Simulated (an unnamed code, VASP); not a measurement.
# Te2Pd: VASP beside the unnamed code, part 2 of 2

One calculation is typed for both programs; each brings its own data sets. How far apart do they land? The cell is taken from a series of runs on this material, whose earlier steps may have relaxed, scaled, displaced or heated it; both programs get it as it stands.

VASP 6.6.1 and the unnamed code.

So far: Starting point; the unnamed code: zone-centre phonons, PBEsol.

### Step 3. VASP: zone-centre phonons, PBEsol

Level of this step: PBEsol; plane waves and PAW (Pd, Te) (VASP).

The same cell, functional and mesh now go to VASP, with its own data sets.

Lines of VASP's logs that name or quote its potential files are left out.

File INCAR:

```
SYSTEM = Te2Pd
PREC = Accurate
ENCUT = 500
EDIFF = 1E-08
NELM = 120
ISMEAR = 0
SIGMA = 0.01
LREAL = .FALSE.
ALGO = Normal
GGA = PS
NBANDS = 17
LASPH = .TRUE.
LORBIT = 11
LWAVE = .FALSE.
LCHARG = .FALSE.
ISIF = 2
IBRION = 8
GGA_COMPAT = .FALSE.
EFERMI = MIDGAP
NELMDL = -8
KPAR = 2
```

File POSCAR:

```
Te2Pd
1.0
    3.9643641270      0.0000000000      0.0000000000
   -1.9821820635      3.5705696455      0.0000000000
    0.0000000000      0.0000000000     30.4240000000
Pd Te
1 2
Direct
    0.0000000000      0.0000000000      0.3286878780
    0.3293522960      0.6587045919      0.3721283382
    0.6706477040      0.3412954081      0.2852474178
```

File KPOINTS:

```
Automatic mesh
0
Gamma
12 12 1
0 0 0
```

PAW data sets: Pd and Te (PBE family, release 64).

Started as:

```sh
$ mpirun -np 2 vasp_std
```

Numbers of over 12 decimals in the logs are rounded to 6 here.

Output:

```text
[banner, memory and clock lines left out]
running    2 mpi-ranks, on    1 nodes
 distrk:  each k-point on    1 cores,    2 groups
 distr:  one band on    1 cores,    1 groups

 POSCAR found type information on POSCAR PdTe
 POSCAR found :  2 types and       3 ions
|                                                                             |
|               ----> ADVICE to this user running VASP <----                  |
|                                                                             |
|     You enforced a specific xc type in the INCAR file but a different       |
|     [... a line on the potential file left out ...]
|     I HOPE YOU KNOW WHAT YOU ARE DOING!                                     |
|                                                                             |

 LDA part: xc-table for (Slater+PW92), standard interpolation
 POSCAR, INCAR and KPOINTS ok, starting setup
 FFT: planning ... GRIDC
 FFT: planning ... GRID_SOFT
 FFT: planning ... GRID
 WAVECAR not read
 entering main loop
       N       E                     dE             d eps       ncg     rms          rms(c)
DAV:   1     0.158037652126E+03    0.15804E+03   -0.62631E+03  1462   0.849E+02
DAV:   2     0.147673375630E+01   -0.15656E+03   -0.14875E+03  2317   0.152E+02
DAV:   3    -0.137464358857E+02   -0.15223E+02   -0.15118E+02  1694   0.590E+01
DAV:   4    -0.140833407047E+02   -0.33690E+00   -0.33662E+00  2321   0.102E+01
DAV:   5    -0.140867878991E+02   -0.34472E-02   -0.34471E-02  2314   0.100E+00
DAV:   6    -0.140868636793E+02   -0.75780E-04   -0.75780E-04  2386   0.962E-02
DAV:   7    -0.140868659139E+02   -0.22346E-05   -0.22345E-05  2341   0.153E-02
DAV:   8    -0.140868659911E+02   -0.77153E-07   -0.77103E-07  2363   0.206E-03    0.106E+01
DAV:   9    -0.138575287193E+02    0.22934E+00   -0.32627E+00  1482   0.178E+01    0.700E+00
DAV:  10    -0.137189354346E+02    0.13859E+00   -0.16481E+00  1682   0.141E+01    0.333E+00
DAV:  11    -0.136197925816E+02    0.99143E-01   -0.24728E-01  1937   0.529E+00    0.723E-01
DAV:  12    -0.136160839385E+02    0.37086E-02   -0.34187E-02  1972   0.145E+00    0.261E-01
DAV:  13    -0.136160982814E+02   -0.14343E-04   -0.19680E-03  1947   0.307E-01    0.168E-01
DAV:  14    -0.136160937317E+02    0.45497E-05   -0.31318E-04  1920   0.129E-01    0.102E-01
[...]
DAV:  25    -0.136163692068E+02   -0.11115E-05   -0.15873E-08  1579   0.895E-04    0.459E-04
DAV:  26    -0.136163695816E+02   -0.37480E-06   -0.30903E-09  1594   0.299E-04    0.336E-04
DAV:  27    -0.136163701197E+02   -0.53811E-06   -0.93928E-09  1449   0.646E-04    0.102E-04
DAV:  28    -0.136163702222E+02   -0.10254E-06   -0.12748E-10  1606   0.149E-04    0.264E-04
DAV:  29    -0.136163703505E+02   -0.12830E-06   -0.55688E-10  1324   0.120E-04    0.110E-04
DAV:  30    -0.136163703799E+02   -0.29384E-07    0.50259E-10  1499   0.375E-05    0.248E-05
DAV:  31    -0.136163703917E+02   -0.11810E-07    0.53797E-10  1288   0.554E-05    0.128E-05
DAV:  32    -0.136163703954E+02   -0.37251E-08    0.58258E-10  1460   0.181E-05
   1 F= -.13616370E+02 E0= -.13616370E+02  d E =-.938964E-67
 Linear response reoptimize wavefunctions to high precision
DAV:   1    -0.136163703957E+02   -0.22760E-09    0.60412E-10  1478   0.584E-06
DAV:   2    -0.136163703956E+02    0.36380E-10    0.60840E-10  1369   0.216E-06
 Linear response DOF=           6
 Linear response progress:
  Degree of freedom:   1/  6
       N       E                     dE             d eps       ncg     rms          rms(c)
RMM:   1    -0.256934522955E+00   -0.25693E+00   -0.25567E-01  2640   0.341E+00
RMM:   2    -0.253829926544E+00    0.31046E-02   -0.65539E-03  2252   0.510E-01    0.178E-01
RMM:   3    -0.253934697930E+00   -0.10477E-03   -0.25510E-04  2193   0.110E-01    0.108E-01
RMM:   4    -0.254507996346E+00   -0.57330E-03   -0.51689E-04  2284   0.129E-01    0.197E-02
RMM:   5    -0.254417440395E+00    0.90556E-04   -0.19010E-05  2302   0.293E-02    0.102E-02
RMM:   6    -0.254366404718E+00    0.51036E-04   -0.10376E-05  2375   0.177E-02    0.181E-03
RMM:   7    -0.254367647437E+00   -0.12427E-05   -0.85489E-07  2499   0.565E-03    0.142E-03
RMM:   8    -0.254362092258E+00    0.55552E-05   -0.55322E-08  2534   0.137E-03    0.102E-03
RMM:   9    -0.254350248162E+00    0.11844E-04   -0.77646E-08  2512   0.165E-03    0.206E-04
RMM:  10    -0.254351016862E+00   -0.76870E-06    0.46238E-09  2566   0.398E-04    0.863E-05
RMM:  11    -0.254351836228E+00   -0.81937E-06    0.40625E-09  2587   0.141E-04    0.114E-05
RMM:  12    -0.254351951099E+00   -0.11487E-06    0.98676E-09  2631   0.414E-05    0.635E-06
RMM:  13    -0.254351967681E+00   -0.16581E-07    0.15460E-08  2580   0.137E-05    0.493E-06
RMM:  14    -0.254351929124E+00    0.38556E-07   -0.38315E-09  2624   0.101E-05    0.123E-06
RMM:  15    -0.254351919768E+00    0.93560E-08   -0.21060E-09  2542   0.711E-06    0.242E-07
 first order change of Fermi-energy   0.76539E-03
 force on displaced ion       1 direction 1 : -10.045   0.000   0.000
 Linear response progress:
  Degree of freedom:   2/  6
       N       E                     dE             d eps       ncg     rms          rms(c)
RMM:   1    -0.257067221901E+00   -0.25707E+00   -0.25378E-01  2663   0.341E+00
RMM:   2    -0.253975325010E+00    0.30919E-02   -0.65242E-03  2241   0.509E-01    0.178E-01
[...]
RMM:  15    -0.254476005194E+00    0.43193E-07   -0.76772E-10  2629   0.115E-05    0.164E-06
RMM:  16    -0.254475972417E+00    0.32777E-07   -0.99298E-10  2710   0.131E-05    0.269E-06
RMM:  17    -0.254475992343E+00   -0.19926E-07   -0.34691E-09  2651   0.986E-06    0.801E-07
RMM:  18    -0.254475993983E+00   -0.16392E-08   -0.20058E-09  2152   0.657E-06    0.883E-07
 first order change of Fermi-energy   0.31101E-02
 force on displaced ion       1 direction 2 :   0.000  -9.551   0.435
 Linear response progress:
  Degree of freedom:   3/  6
       N       E                     dE             d eps       ncg     rms          rms(c)
RMM:   1    -0.278050106690E+00   -0.27805E+00   -0.25681E-01  2743   0.342E+00
RMM:   2    -0.274989098348E+00    0.30610E-02   -0.68250E-03  2274   0.542E-01    0.182E-01
RMM:   3    -0.274996516242E+00   -0.74179E-05   -0.34510E-04  2331   0.135E-01    0.107E-01
RMM:   4    -0.275471749635E+00   -0.47523E-03   -0.70746E-04  2492   0.151E-01    0.271E-02
RMM:   5    -0.275436321763E+00    0.35428E-04   -0.34312E-05  2504   0.313E-02    0.156E-02
RMM:   6    -0.275376121543E+00    0.60200E-04   -0.14514E-05  2454   0.210E-02    0.518E-03
RMM:   7    -0.275359908125E+00    0.16213E-04   -0.85826E-07  2516   0.598E-03    0.149E-03
RMM:   8    -0.275340794514E+00    0.19114E-04   -0.15410E-07  2602   0.201E-03    0.479E-04
RMM:   9    -0.275341349047E+00   -0.55453E-06   -0.77874E-09  2645   0.478E-04    0.362E-04
RMM:  10    -0.275341896744E+00   -0.54770E-06   -0.66282E-09  2639   0.166E-04    0.214E-04
RMM:  11    -0.275342470790E+00   -0.57405E-06   -0.23716E-08  2642   0.237E-04    0.383E-05
RMM:  12    -0.275342493698E+00   -0.22908E-07   -0.74962E-08  2690   0.773E-05    0.135E-05
RMM:  13    -0.275342550267E+00   -0.56569E-07   -0.27833E-08  2691   0.579E-05    0.109E-05
RMM:  14    -0.275342534396E+00    0.15871E-07   -0.86530E-09  2649   0.386E-05    0.804E-06
RMM:  15    -0.275342489920E+00    0.44476E-07    0.11686E-08  2732   0.283E-05    0.308E-06
RMM:  16    -0.275342498438E+00   -0.85176E-08    0.16586E-09  2586   0.137E-05    0.203E-06
 first order change of Fermi-energy   0.14285E-03
 force on displaced ion       1 direction 3 :   0.000   0.434 -10.714
 Linear response progress:
  Degree of freedom:   4/  6
       N       E                     dE             d eps       ncg     rms          rms(c)
RMM:   1    -0.424821606219E-01   -0.42482E-01    0.35272E-02  6077   0.105E+00
RMM:   2    -0.420073486869E-01    0.47481E-03   -0.20701E-03  4124   0.238E-01    0.721E-02
RMM:   3    -0.419701722748E-01    0.37176E-04   -0.10086E-04  4114   0.591E-02    0.472E-02
RMM:   4    -0.419273673407E-01    0.42805E-04   -0.16745E-05  4329   0.245E-02    0.132E-02
RMM:   5    -0.419190342624E-01    0.83331E-05   -0.12785E-06  4454   0.718E-03    0.372E-03
RMM:   6    -0.419153007395E-01    0.37335E-05   -0.21158E-07  4515   0.253E-03    0.989E-04
RMM:   7    -0.419150218321E-01    0.27891E-06    0.35964E-09  4552   0.893E-04    0.610E-04
RMM:   8    -0.419148212452E-01    0.20059E-06   -0.11338E-08  4525   0.385E-04    0.229E-04
RMM:   9    -0.419147311864E-01    0.90059E-07    0.24477E-08  4538   0.171E-04    0.296E-05
RMM:  10    -0.419147183073E-01    0.12879E-07    0.15776E-08  4656   0.536E-05    0.152E-05
RMM:  11    -0.419147181474E-01    0.15987E-09    0.57335E-09  4504   0.318E-05    0.805E-06
 first order change of Fermi-energy  -0.53508E-03
 force on displaced ion       2 direction 1 :  -5.939  -0.001  -0.001
 Linear response progress:
  Degree of freedom:   5/  6
       N       E                     dE             d eps       ncg     rms          rms(c)
RMM:   1    -0.432813230979E-01   -0.43281E-01    0.36580E-02  3568   0.105E+00
RMM:   2    -0.427431456496E-01    0.53818E-03   -0.20437E-03  2426   0.242E-01    0.734E-02
RMM:   3    -0.427039586087E-01    0.39187E-04   -0.10639E-04  2394   0.613E-02    0.483E-02
RMM:   4    -0.426644447641E-01    0.39514E-04   -0.19994E-05  2519   0.270E-02    0.156E-02
RMM:   5    -0.426573012667E-01    0.71435E-05   -0.82335E-06  2561   0.184E-02    0.774E-03
RMM:   6    -0.426544796812E-01    0.28216E-05   -0.28018E-06  2610   0.992E-03    0.302E-03
RMM:   7    -0.426517432979E-01    0.27364E-05   -0.13421E-07  2610   0.185E-03    0.747E-04
RMM:   8    -0.426513901921E-01    0.35311E-06   -0.18649E-08  2658   0.490E-04    0.420E-04
RMM:   9    -0.426512782357E-01    0.11196E-06    0.89088E-10  2652   0.211E-04    0.242E-04
RMM:  10    -0.426511109343E-01    0.16730E-06   -0.30244E-09  2615   0.169E-04    0.239E-05
RMM:  11    -0.426511155138E-01   -0.45795E-08    0.65926E-09  2683   0.423E-05    0.125E-05
 first order change of Fermi-energy  -0.36755E+00
 force on displaced ion       2 direction 2 :  -0.000  -5.604   0.155
 Linear response progress:
  Degree of freedom:   6/  6
       N       E                     dE             d eps       ncg     rms          rms(c)
RMM:   1    -0.740327118381E-01   -0.74033E-01    0.33665E-02  3384   0.101E+00
RMM:   2    -0.733132635254E-01    0.71945E-03   -0.16327E-03  2414   0.225E-01    0.138E-01
RMM:   3    -0.732001276174E-01    0.11314E-03   -0.11485E-04  2506   0.619E-02    0.912E-02
RMM:   4    -0.731231899088E-01    0.76938E-04   -0.70260E-05  2610   0.449E-02    0.264E-02
RMM:   5    -0.731003117184E-01    0.22878E-04   -0.35692E-05  2595   0.368E-02    0.135E-02
RMM:   6    -0.731117761548E-01   -0.11464E-04   -0.65085E-06  2621   0.163E-02    0.740E-03
RMM:   7    -0.731178021876E-01   -0.60260E-05   -0.56538E-07  2627   0.369E-03    0.137E-03
RMM:   8    -0.731179256759E-01   -0.12349E-06   -0.90410E-08  2631   0.132E-03    0.866E-04
RMM:   9    -0.731180925582E-01   -0.16688E-06   -0.46065E-08  2633   0.109E-03    0.593E-04
RMM:  10    -0.731196398616E-01   -0.15473E-05   -0.90830E-09  2614   0.406E-04    0.303E-04
RMM:  11    -0.731215735397E-01   -0.19337E-05    0.35281E-10  2583   0.310E-04    0.139E-04
RMM:  12    -0.731237429284E-01   -0.21694E-05    0.34474E-09  2675   0.381E-04    0.175E-04
RMM:  13    -0.731240310668E-01   -0.28814E-06    0.11080E-08  2730   0.184E-04    0.632E-05
RMM:  14    -0.731243635765E-01   -0.33251E-06   -0.15426E-07  2734   0.847E-05    0.287E-05
RMM:  15    -0.731243986387E-01   -0.35062E-07   -0.10854E-07  2796   0.961E-05    0.266E-05
RMM:  16    -0.731244059996E-01   -0.73609E-08   -0.62361E-08  2745   0.266E-05    0.231E-05
 first order change of Fermi-energy   0.95030E-01
 force on displaced ion       2 direction 3 :   0.000   0.151  -7.223
 Linear response finished
```

Parts of OUTCAR (step 3):

```text
ion  position               nearest neighbor table
   1  0.000  0.000  0.329-   3 2.68   2 2.68   3 2.68   2 2.68   3 2.70   2 2.70
   2  0.329  0.659  0.372-   1 2.68   1 2.68   1 2.70   3 3.49   3 3.49   3 3.60
   3  0.671  0.341  0.285-   1 2.68   1 2.68   1 2.70   2 3.49   2 3.49   2 3.60

  LATTYP: Found a base centered orthorhombic cell.
 ALAT       =     3.9643641270
 B/A-ratio  =     1.8013328398
 C/A-ratio  =     7.6743707251

 Subroutine GETGRP returns: Found  4 space group operations
 (whereof  2 operations were pure point group operations)

The static configuration has the point symmetry C_1h.
 The point group associated with its full space group is C_2h.

 Found     43 irreducible k-points:

   k-points           NKPTS =     43   k-points in BZ     NKDIM =     43   number of bands    NBANDS=     17

   dimension x,y,z NGX =    30 NGY =   30 NGZ =  224
   dimension x,y,z NGXF=    60 NGYF=   60 NGZF=  448

   ENCUT  =  500.0 eV  36.75 Ry    6.06 a.u.   7.23  7.45 55.47*2*pi/ulx,y,z

   NELECT =      22.0000    total number of electrons

 k-points in reciprocal lattice and weights: Automatic mesh
   0.00000000  0.00000000  0.00000000       0.007
   0.08333333  0.00000000  0.00000000       0.028
   0.16666667  0.00000000  0.00000000       0.028
   0.25000000 -0.00000000  0.00000000       0.028
   0.33333333  0.00000000  0.00000000       0.028
   0.41666667  0.00000000  0.00000000       0.028
   0.50000000 -0.00000000  0.00000000       0.014
   0.00000000  0.08333333  0.00000000       0.014
   0.08333333  0.08333333  0.00000000       0.028
[...]
0.16666667  0.41666667  0.00000000       0.014
   0.00000000  0.50000000  0.00000000       0.007

 average (electrostatic) potential at core
       1 -83.8961       2 -96.9944       3 -96.9944

  Total       -0.5332659     -1.7676491     -0.0088232      0.0000000      0.0010381      0.0000000
  in kB       -1.9839333     -6.5762648     -0.0328253      0.0000000      0.0038620      0.0000000
  external PRESSURE =      -2.8643411 kB  Pullay stress =       0.0000000 kB

  energy-cutoff  :      500.00
  volume of cell :      430.65
      direct lattice vectors                 reciprocal lattice vectors
     3.964364127  0.000000000  0.000000000     0.252247263  0.140033678  0.000000000
    -1.982182064  3.570569646  0.000000000     0.000000000  0.280067356  0.000000000
     0.000000000  0.000000000 30.424000000     0.000000000  0.000000000  0.032868788

 POSITION                                       TOTAL-FORCE (eV/Angst)
 -----------------------------------------------------------------------------------
      0.00000      0.00000     10.00000         0.000000      0.000000      0.000000
      0.00000      2.35195     11.32163        -0.000000      0.000720     -0.000631
      1.98218      1.21862      8.67837         0.000000     -0.000720      0.000631
 -----------------------------------------------------------------------------------
    total drift:                               -0.000000     -0.000003     -0.000077

 Eigenvectors and eigenvalues of the dynamical matrix
 ----------------------------------------------------

   1 f  =    5.944898 THz    37.352894 2PiTHz  198.300445 cm-1    24.586111 meV
             X         Y         Z           dx          dy          dz
      0.000000  0.000000 10.000000     0.000000    0.265487   -0.796935
      0.000000  2.351951 11.321633    -0.000000   -0.121399    0.363961
      1.982182  1.218619  8.678367    -0.000000   -0.121399    0.363961

   2 f  =    5.716731 THz    35.919279 2PiTHz  190.689616 cm-1    23.642488 meV
             X         Y         Z           dx          dy          dz
      0.000000  0.000000 10.000000     0.840178    0.000000    0.000000
      0.000000  2.351951 11.321633    -0.383471   -0.000000   -0.000000
      1.982182  1.218619  8.678367    -0.383471   -0.000000   -0.000000

   3 f  =    5.534467 THz    34.774079 2PiTHz  184.609934 cm-1    22.888704 meV
             X         Y         Z           dx          dy          dz
      0.000000  0.000000 10.000000    -0.000000    0.796717    0.265520
      0.000000  2.351951 11.321633     0.000000   -0.364200   -0.121363
      1.982182  1.218619  8.678367     0.000000   -0.364200   -0.121363

   4 f  =    4.172479 THz    26.216460 2PiTHz  139.178923 cm-1    17.255979 meV
             X         Y         Z           dx          dy          dz
      0.000000  0.000000 10.000000     0.000000   -0.000000    0.000000
      0.000000  2.351951 11.321633    -0.000000    0.023792   -0.706706
      1.982182  1.218619  8.678367     0.000000   -0.023792    0.706706

   5 f  =    3.625023 THz    22.776689 2PiTHz  120.917739 cm-1    14.991882 meV
             X         Y         Z           dx          dy          dz
      0.000000  0.000000 10.000000     0.000000    0.000000   -0.000000
      0.000000  2.351951 11.321633    -0.707107    0.000000    0.000000
      1.982182  1.218619  8.678367     0.707107   -0.000000   -0.000000

   6 f  =    3.506370 THz    22.031170 2PiTHz  116.959900 cm-1    14.501173 meV
             X         Y         Z           dx          dy          dz
      0.000000  0.000000 10.000000    -0.000000   -0.000000   -0.000000
      0.000000  2.351951 11.321633    -0.000000   -0.706706   -0.023792
      1.982182  1.218619  8.678367     0.000000    0.706706    0.023792

   7 f/i=    0.000727 THz     0.004568 2PiTHz    0.024252 cm-1     0.003007 meV
             X         Y         Z           dx          dy          dz
      0.000000  0.000000 10.000000     0.000000    0.104420   -0.532439
      0.000000  2.351951 11.321633     0.000000    0.114353   -0.582860
      1.982182  1.218619  8.678367     0.000000    0.114353   -0.582860

   8 f/i=    0.001170 THz     0.007354 2PiTHz    0.039040 cm-1     0.004840 meV
             X         Y         Z           dx          dy          dz
      0.000000  0.000000 10.000000     0.542310   -0.000000    0.000000
      0.000000  2.351951 11.321633     0.594096   -0.000000    0.000000
      1.982182  1.218619  8.678367     0.594096   -0.000000    0.000000

   9 f/i=    0.002957 THz     0.018582 2PiTHz    0.098647 cm-1     0.012231 meV
             X         Y         Z           dx          dy          dz
      0.000000  0.000000 10.000000     0.000000   -0.532780   -0.104412
      0.000000  2.351951 11.321633     0.000000   -0.582704   -0.114356
      1.982182  1.218619  8.678367     0.000000   -0.582704   -0.114356

 ELASTIC MODULI CONTR FROM IONIC RELAXATION (kBar)
 Direction    XX          YY          ZZ          XY          YZ          ZX
 --------------------------------------------------------------------------------
 XX        -114.1838    -62.1586   -100.9518     -0.0000     50.8790      0.0000
 YY         -62.1586   -102.0511    -99.4195      0.0000    -39.6176     -0.0000
 ZZ        -100.9518    -99.4195   -118.2364     -0.0000      1.1048      0.0000
 XY          -0.0000      0.0000     -0.0000    -34.8151      0.0000     53.4325
 YZ          50.8790    -39.6176      1.1048      0.0000    -89.0988     -0.0000
 ZX           0.0000     -0.0000      0.0000     53.4325     -0.0000    -82.0056
 --------------------------------------------------------------------------------
```

The PAW data sets were made with PBE, which is usual practice but a small mismatch for other functionals.

### Step 4. Comparison

Known differences besides the potentials themselves: fixed occupations in the unnamed code, narrow Gaussian smearing in VASP; the unnamed code cuts the interaction across the vacuum, VASP repeats the sheet without a dipole correction; the data sets hold 50 valence electrons in the unnamed code (on its PAW soft_1 files) and 22 in VASP; the cutoff is 420 eV in the unnamed code and 500 eV in VASP; the unnamed code makes its cores anew for this functional, VASP keeps those of its PBE data sets. Total energies have different zeros and are not compared.

The two programs side by side:

```tsv
quantity	unnamed code	VASP	difference
optical mode 1 (cm⁻¹)	117.1	117.0	+0.13 %
optical mode 2 (cm⁻¹)	121.0	120.9	+0.10 %
optical mode 3 (cm⁻¹)	138.9	139.2	-0.19 %
optical mode 4 (cm⁻¹)	184.8	184.6	+0.12 %
optical mode 5 (cm⁻¹)	190.9	190.7	+0.13 %
optical mode 6 (cm⁻¹)	198.4	198.3	+0.05 %
```

Modes are paired by rising frequency, not by their patterns, so a pair may set unlike modes beside each other; they are those without the splitting of longitudinal modes. Where the cell holds vacuum, a pressure given here is an average over it and none of the material.

### Step 5. What came out

| Property | Result |
| --- | --- |
| r.m.s. difference of the optical zone-centre modes, each program's sorted by frequency (zone-centre phonons, PBEsol) | 0.19 cm⁻¹ |

In words: The r.m.s. difference of the optical zone-centre modes, each program's sorted by frequency is 0.19 cm⁻¹ (zone-centre phonons, PBEsol). The data sets hold unlike numbers of valence electrons (50 in the unnamed code and 22 in VASP), so part of the differences may come from the potentials. Such differences can come from data sets, numerical settings and the points named under the comparisons, not from the functional's error against experiment.

[Lines on the potential files, build, host, timing and source positions are cut from VASP's logs without a mark.]

[Logs are printed without paths, hosts, clocks, repeated set-up lines and the standing remarks that a program may print on its own settings, such as how far it seeks lower states.]

[Hosts, paths, dates, database ids (printed as entryN), source tags and the programs' standing remarks are cut or masked in the printed files.]

[VASP runs that did not converge can be left out without a line of their own.]
